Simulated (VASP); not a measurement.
Given:

```yaml
crystal:
  lattice:
    - [0.00000, 3.02236, 2.94243]
    - [3.05353, 0.00000, 2.94243]
    - [3.05353, 3.02236, 0.00000]
  atoms:
    - { symbol: In, position: [0.00000, 0.00000, 0.00000] }
    - { symbol: As, position: [0.23447, 0.26553, 0.26553] }
```

Computed with PBE GGA, VASP's PBE PAW potentials (set 64) (plane waves; VASP). Settings: 400 eV cut-off, 7×7×7 Γ-centred mesh, Gaussian smearing of 0.050 eV, potentials In_d As.

**Question.** Give the stress tensor in GPa (positive for a compressed cell).

**Answer.** 
```
 4.73   0.00   0.00
 0.00   5.40  -2.73
 0.00  -2.73   6.11
```
The pressure is its mean diagonal, 5.41 GPa.

The compound is InAs in the zinc blende structure. The cell was not relaxed at this level, atoms are displaced from their ideal sites.
